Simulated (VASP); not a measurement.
# Cd4Te3Se (Amm2) in VASP: relaxation of cell and atoms with PBEsol

Aim: the relaxation of cell and atoms of Cd4Te3Se with PBEsol.

All numbers are computed with VASP 6.6.1; they aren't measurements. Logs are shortened: lines on timing, memory, paths and dates and some standing lists are left out, and cuts for length are marked.

**1. The cell of the first run**

Symmetry: Amm2, No. 38, orthorhombic system. Conventional cell: a = 4.485 Å, b = 8.970 Å, c = 12.685 Å, α = 90.00°, β = 90.00°, γ = 90.00°. Within 3.6 Å of Cd (site symmetry m) lie 1 Se at 2.75 Å and 3 Te at 2.75 Å. Cd (site symmetry mm2) has 4 Te at 2.75 Å within 3.6 Å. Cd (site symmetry mm2) has 2 Se at 2.75 Å and 2 Te at 2.75 Å within 3.6 Å. Within 3.6 Å of Se (site symmetry mm2) lie 4 Cd at 2.75 Å. Te (site symmetry m) has 4 Cd at 2.75 Å within 3.6 Å. Te (site symmetry mm2) has 4 Cd at 2.75 Å within 3.6 Å.

**2. Relaxation of cell and atoms, PBEsol**

Input file INCAR:

```
SYSTEM = Cd4Te3Se
ALGO = Normal ; EDIFF = 1E-7
EDIFFG = -0.05 ; ENCUT = 500
GGA = PS ; GGA_COMPAT = .False.
IBRION = 2 ; ISIF = 3
ISMEAR = 0 ; KPAR = 4
LASPH = .True. ; LCHARG = .False.
LREAL = .False. ; LWAVE = .False.
NELM = 120 ; NELMIN = 4
NSW = 100 ; PREC = Accurate
SIGMA = 0.1
```

Input file KPOINTS:

```
k-points
0
Gamma
  4 4 4
  0 0 0
```

Input file POSCAR:

```
Cd4Te3Se
1.0
   -6.3426356000      6.3426356000      0.0000000000
   -6.3426356000      0.0000000000      6.3426356000
    0.0000000000      6.3426356000      6.3426356000
Cd Se Te
8 2 6
Direct
    0.0000000000      0.0000000000      0.0000000000
    0.5000000000      0.0000000000      0.0000000000
    0.0000000000      0.5000000000      0.0000000000
    0.0000000000      0.0000000000      0.5000000000
    0.5000000000      0.5000000000      0.0000000000
    0.5000000000      0.0000000000      0.5000000000
    0.0000000000      0.5000000000      0.5000000000
    0.5000000000      0.5000000000      0.5000000000
    0.8750000000      0.8750000000      0.3750000000
    0.3750000000      0.8750000000      0.3750000000
    0.8750000000      0.3750000000      0.3750000000
    0.8750000000      0.8750000000      0.8750000000
    0.3750000000      0.3750000000      0.3750000000
    0.3750000000      0.8750000000      0.8750000000
    0.8750000000      0.3750000000      0.8750000000
    0.3750000000      0.3750000000      0.8750000000
```

Potentials or basis: VASP PAW PBE potentials, release 64 (Cd, Se, Te).

Started as:

```
$ cat potpaw_PBE.64/Cd/POTCAR potpaw_PBE.64/Se/POTCAR potpaw_PBE.64/Te/POTCAR > POTCAR
$ mpirun -np 4 vasp_std > vasp.out
```

OUTCAR:

```text
SYSTEM = Cd4Te3Se
   EDIFF = 1E-7
   EDIFFG = -0.05
   ENCUT = 500
   GGA = PS
   IBRION = 2
   ISIF = 3
   ISMEAR = 0
   LASPH = .True.
   LREAL = .False.
   NELM = 120
   NELMIN = 4
   NSW = 100
   PREC = Accurate

 ion  position               nearest neighbor table
   1  0.000  0.000  0.000-   9 2.75  14 2.75  15 2.75  12 2.75
   2  0.500  0.000  0.000-  10 2.75  12 2.75  16 2.75  14 2.75
   3  0.000  0.500  0.000-  11 2.75  12 2.75  16 2.75  15 2.75
   4  0.000  0.000  0.500-  10 2.75  11 2.75  12 2.75   9 2.75
   5  0.500  0.500  0.000-  13 2.75  14 2.75  15 2.75  16 2.75
   6  0.500  0.000  0.500-   9 2.75  13 2.75  14 2.75  10 2.75
[... 8 lines left out ...]
  15  0.875  0.375  0.875-   1 2.75   5 2.75   7 2.75   3 2.75
  16  0.375  0.375  0.875-   2 2.75   3 2.75   8 2.75   5 2.75

  LATTYP: Found a face centered cubic cell.
 ALAT       =    12.6852712000

  Lattice vectors:

 A1 = (  -6.3426356000,   6.3426356000,   0.0000000000)
 A2 = (  -6.3426356000,   0.0000000000,   6.3426356000)
 A3 = (   0.0000000000,   6.3426356000,   6.3426356000)

Analysis of symmetry for initial positions (statically):
=====================================================================
 Subroutine PRICEL returns following result:

  LATTYP: Found a base centered orthorhombic cell.
 ALAT       =     8.9698412867
 B/A-ratio  =     1.4142135624
 C/A-ratio  =     0.5000000000

  Lattice vectors:

 A1 = (  -3.1713178000,  -3.1713178000,  -6.3426356000)
 A2 = (  -3.1713178000,  -3.1713178000,   6.3426356000)
 A3 = (  -3.1713178000,   3.1713178000,   0.0000000000)

   2 primitive cells build up your supercell.

 Routine SETGRP: Setting up the symmetry group for a
 face centered cubic supercell.

 Subroutine GETGRP returns: Found  4 space group operations
 (whereof  2 operations were pure point group operations)
 out of a pool of 48 trial point group operations.

The static configuration has the point symmetry C_1h.
 The point group associated with its full space group is C_2v.

Analysis of symmetry for dynamics (positions and initial velocities):
=====================================================================
 Subroutine PRICEL returns following result:

  LATTYP: Found a base centered orthorhombic cell.
 ALAT       =     8.9698412867
 B/A-ratio  =     1.4142135624
 C/A-ratio  =     0.5000000000

  Lattice vectors:

 A1 = (  -3.1713178000,  -3.1713178000,  -6.3426356000)
 A2 = (  -3.1713178000,  -3.1713178000,   6.3426356000)
 A3 = (  -3.1713178000,   3.1713178000,   0.0000000000)

   2 primitive cells build up your supercell.

 Routine SETGRP: Setting up the symmetry group for a
 face centered cubic supercell.

 Subroutine GETGRP returns: Found  4 space group operations
 (whereof  2 operations were pure point group operations)
 out of a pool of 48 trial point group operations.

The dynamic configuration has the point symmetry C_1h.
 The point group associated with its full space group is C_2v.

 Subroutine INISYM returns: Found  4 space group operations
 (whereof  2 operations are pure point group operations),
 and found     2 'primitive' translations

----------------------------------------------------------------------------------------

                                     Primitive cell

  volume of cell :     255.1581

  direct lattice vectors                    reciprocal lattice vectors
    -3.171317800 -3.171317800 -6.342635600    -0.078831582 -0.078831582 -0.078831582
    -3.171317800 -3.171317800  6.342635600    -0.078831582 -0.078831582  0.078831582
    -3.171317800  3.171317800  0.000000000    -0.157663165  0.157663165  0.000000000

  length of vectors
     7.768110422  7.768110422  4.484920643     0.136540306  0.136540306  0.222969386

  position of ions in fractional coordinates (direct lattice)
     0.000000000  0.000000000  0.000000000
     0.000000000  0.500000000  0.500000000
     0.500000000  0.000000000  0.500000000
     0.500000000  0.500000000  0.000000000
     0.625000000  0.875000000  0.000000000
     0.625000000  0.375000000  0.500000000
     0.125000000  0.875000000  0.500000000
     0.125000000  0.375000000  0.000000000

  ion indices of the primitive-cell ions
   primitive index   ion index
                 1           1
                 2           3
                 3           4
                 4           7
                 5           9
                 6          11
                 7          12
                 8          15

----------------------------------------------------------------------------------------

 KPOINTS: k-points

Automatic generation of k-mesh.
 Grid dimensions read from file:
 generate k-points for:    4    4    4

 Generating k-lattice:

  Cartesian coordinates                     Fractional coordinates (reciprocal lattice)
    -0.019707896  0.019707896 -0.019707896     0.250000000  0.000000000  0.000000000
    -0.019707896 -0.019707896  0.019707896     0.000000000  0.250000000  0.000000000
     0.019707896  0.019707896  0.019707896     0.000000000  0.000000000  0.250000000

  Length of vectors
     0.034135076  0.034135076  0.034135076

  Shift w.r.t. Gamma in fractional coordinates (k-lattice)
     0.000000000  0.000000000  0.000000000

 Subroutine IBZKPT returns following result:
 ===========================================

 Found     18 irreducible k-points:

 Following reciprocal coordinates:
            Coordinates               Weight
  0.000000  0.000000  0.000000      1.000000
  0.250000  0.000000  0.000000      4.000000
  0.000000  0.250000  0.000000      4.000000
  0.500000  0.000000  0.000000      2.000000
  0.000000  0.500000  0.000000      2.000000
  0.250000  0.250000  0.000000      4.000000
[... 10 lines left out ...]
 -0.250000  0.500000  0.250000      4.000000
  0.500000  0.250000 -0.250000      2.000000
   k-points           NKPTS =     18   k-points in BZ     NKDIM =     18   number of bands    NBANDS=     86
   number of dos      NEDOS =    301   number of ions     NIONS =     16
   total plane-waves  NPLWV = 343000
   dimension x,y,z NGX =    70 NGY =   70 NGZ =   70
   dimension x,y,z NGXF=   140 NGYF=  140 NGZF=  140
   ions per type =               8   2   6
   NGX,Y,Z   is equivalent  to a cutoff of  12.97, 12.97, 12.97 a.u.
   NGXF,Y,Z  is equivalent  to a cutoff of  25.95, 25.95, 25.95 a.u.
 SYSTEM =  Cd4Te3Se
   PREC   = accura    normal or accurate (medium, high low for compatibility)
   ISTART =      0    job   : 0-new  1-cont  2-samecut
   ICHARG =      2    charge: 1-file 2-atom 10-const
   ISPIN  =      1    spin polarized calculation?
   LNONCOLLINEAR =      F non collinear calculations
   LSORBIT =      F    spin-orbit coupling
   LASPH  =      T    aspherical Exc in radial PAW
   ENCUT  =  500.0 eV  36.75 Ry    6.06 a.u.  16.35 16.35 16.35*2*pi/ulx,y,z
   NELM   =    120;   NELMIN=  4; NELMDL= -5     # of ELM steps
   EDIFF  = 0.1E-06   stopping-criterion for ELM
   LREAL  =      F    real-space projection
   EDIFFG = -.5E-01   stopping-criterion for IOM
   NSW    =    100    number of steps for IOM
   IBRION =      2    ionic relax: 0-MD 1-quasi-New 2-CG
   NFREE  =      1    steps in history (QN), initial steepest desc. (CG)
   ISIF   =      3    stress and relaxation
   ISYM   =      2    0-nonsym 1-usesym 2-fastsym
   POTIM  = 0.5000    time-step for ionic-motion
   TEBEG  =    0.0;   TEEND  =   0.0 temperature during run
   PSTRESS=    0.0 pullay stress
   NELECT =     144.0000    total number of electrons
   NUPDOWN=      -1.0000    fix difference up-down
   EMIN   =  10.00;   EMAX   =-10.00  energy-range for DOS
   EFERMI =   0.00;   METHOD = LEGACY
   ISMEAR =     0;   SIGMA  =   0.10  broadening in eV -4-tet -1-fermi 0-gaus
   EFERMI_NEDOS =   21; number of points for ismear=-14 and -15
   IALGO  =     38    algorithm
   IMIX   =      4    mixing-type and parameters
     AMIX     =   0.40;   BMIX     =  1.00
     AMIX_MAG =   1.60;   BMIX_MAG =  1.00
  volume/ion in A,a.u.               =      31.89       215.24
  Fermi-wavevector in a.u.,A,eV,Ry     =   1.073781  2.029153 15.687608  1.153007
  Thomas-Fermi vector in A             =   2.209591
   LORBIT       =      0    0 simple, 1 ext, 2 COOP (PROOUT), +10 PAW based schemes
   GGA     = PS    functional components
   LHFCALC =     F    Hartree Fock is set to
   AEXX    =    0.0000 exact exchange contribution
   IVDW    =     0    specifies the selected vdW correction
   LEPSILON=     F    determine dielectric tensor
   LRPA    =     F    only Hartree local field effects (RPA)
 conjugate gradient relaxation of ions
 non-spin polarized calculation
 Gauss-broadening in eV      SIGMA  =   0.10
  energy-cutoff  :      500.00
  volume of cell :      510.32
 maximum number of plane-waves:     12986
 NGX is ok and might be reduce to    70
   NGX = 33   NGY = 33   NGZ = 33

--------------------------------------- Ionic step        1  -------------------------------------------

 number of electron     144.0000004 magnetization

 Free energy of the ion-electron system (eV)
  ---------------------------------------------------
  ext. energy  EPLUGINS =         0.00000000
  ---------------------------------------------------
  free energy    TOTEN  =       -44.81552392 eV

  energy without entropy =      -44.81552359  energy(sigma->0) =      -44.81552375

------------------------ aborting loop because EDIFF is reached ----------------------------------------

  FORCE on cell =-STRESS in cart. coord.  units (eV):
  Direction    XX          YY          ZZ          XY          YZ          ZX
  --------------------------------------------------------------------------------------
  -------------------------------------------------------------------------------------
  Total        4.6800947      4.6800947      4.5371808     -0.0996111      0.0000000      0.0000000
  in kB       14.6935232     14.6935232     14.2448340     -0.3127367      0.0000000      0.0000000
  external PRESSURE =      14.5439601 kB  Pullay stress =       0.0000000 kB
[... 385 lines left out ...]
  energy  without entropy=      -45.1012576031  energy(sigma->0) =      -45.10133061

--------------------------------------- Ionic step        9  -------------------------------------------

 number of electron     144.0000008 magnetization

 Free energy of the ion-electron system (eV)
  ---------------------------------------------------
  ext. energy  EPLUGINS =         0.00000000
  ---------------------------------------------------
  free energy    TOTEN  =       -45.10228110 eV

  energy without entropy =      -45.10214751  energy(sigma->0) =      -45.10221430

 E-fermi :   2.1301     XC(G=0):  -8.8348

 val. band max:        1.9603549388   @ k =   0.0000   0.0000   0.0000
 cond. band min:       2.2921040763   @ k =   0.0000   0.0000   0.0000
 fundamental gap:      0.3317491375
 Fermi energy:         2.1301389077

 k-point     1 :       0.0000    0.0000    0.0000
  band No.  band energies     occupation
      1     -10.6701      2.00000
      2     -10.5582      2.00000
      3      -9.1343      2.00000
      4      -8.8393      2.00000
      5      -8.8375      2.00000
      6      -8.7517      2.00000
[... 1555 lines left out ...]
     83       6.0237      0.00000
     84       6.0237      0.00000
 [bands above 84 left out]

------------------------ aborting loop because EDIFF is reached ----------------------------------------

  FORCE on cell =-STRESS in cart. coord.  units (eV):
  Direction    XX          YY          ZZ          XY          YZ          ZX
  --------------------------------------------------------------------------------------
  -------------------------------------------------------------------------------------
  Total        0.1875315      0.1875315      0.1885563      0.0776294      0.0000000      0.0000000
  in kB        0.5744708      0.5744708      0.5776101      0.2378044      0.0000000      0.0000000
  external PRESSURE =       0.5755172 kB  Pullay stress =       0.0000000 kB
[... 31 lines left out ...]
  FREE ENERGIE OF THE ION-ELECTRON SYSTEM (eV)
  ---------------------------------------------------
  free  energy   TOTEN  =       -45.1022810967 eV

  energy  without entropy=      -45.1021475063  energy(sigma->0) =      -45.10221430

 reached required accuracy - stopping structural energy minimisation
```

Run time: 21 min. Hardware: 4 MPI ranks of AMD EPYC 9R45 (Zen 5), shared host; peak memory 1.2 GiB.

Results:

| Item | Value |
| --- | --- |
| Free energy | -45.1023 eV |
| Relaxed volume | 32.69 Å³/atom |
| Relaxed cell | a = 9.049 Å, b = 9.042 Å, c = 9.042 Å, α = 60.01°, β = 59.98°, γ = 59.98° |
| Space group after relaxing (to 0.1 Å) | Amm2 (No. 38) |
| Energy gained by relaxing | 17.9 meV/atom |
| Ionic steps | 9 |
| Pressure after relaxing | 0.1 GPa |
| Largest force after relaxing | 0.018 eV/Å |
| Band gap on the k mesh | 0.33 eV |

Forces on the atoms (eV/Å):
```
Cd   0.004  0.004 -0.017
Cd   0.004  0.004 -0.017
Cd   0.000  0.000  0.011
Cd   0.000  0.000  0.009
Cd   0.000  0.000  0.011
Cd   0.000  0.000  0.009
Cd  -0.004 -0.004 -0.017
Cd  -0.004 -0.004 -0.017
Se   0.000  0.000  0.006
Se   0.000  0.000  0.006
Te  -0.006 -0.006 -0.001
Te   0.006  0.006 -0.001
Te  -0.006 -0.006 -0.001
Te   0.006  0.006 -0.001
Te   0.000  0.000  0.011
Te   0.000  0.000  0.011
```

Step by step:
```tsv
step	energy change (eV)	largest force (eV/Å)	pressure (GPa)	volume (Å³)
1	0.0000	0.7579	1.45	510.32
2	-0.1688	0.4457	-0.53	532.00
3	-0.1690	0.4361	-0.59	532.75
4	-0.2391	0.2634	-0.35	528.95
5	-0.2786	0.1344	0.07	523.26
6	-0.2786	0.1323	0.06	523.46
7	-0.2843	0.0655	-0.02	524.18
8	-0.2859	0.0521	-0.08	524.79
9	-0.2868	0.0183	0.06	523.02
```

Final structure:
```xyz
16
Lattice="-6.3983 6.3983 0.0000 -6.3967 0.0015 6.3910 -0.0015 6.3967 6.3910" Properties=species:S:1:pos:R:3 pbc="T T T"
Cd  -12.7294    6.4653    6.4481
Cd   -9.5303    3.2662    6.4481
Cd   -9.5966    6.3990    3.2025
Cd   -6.3975    3.1999    9.4682
Cd   -6.3975    3.1999    3.2025
Cd   -9.5966    6.3990    9.4682
Cd   -9.6630    9.5318    6.4481
Cd   -6.4638    6.3327    6.4481
Se  -11.1962    7.9986    7.9992
Se   -7.9971    4.7995    7.9992
Te   -7.9843    8.0114    4.7947
Te  -11.2105   11.1834   11.1857
Te   -4.7852    4.8122    4.7947
Te   -8.0114    7.9843   11.1857
Te   -7.9986   11.1962    7.9725
Te   -4.7995    7.9971    7.9725
```

Caveat: semilocal functionals underestimate gaps, and a narrow one can read as zero; the PAW data sets were made with another functional, which shifts forces and pressure a little; spin-orbit coupling is left out, which moves the levels of the heavy elements.
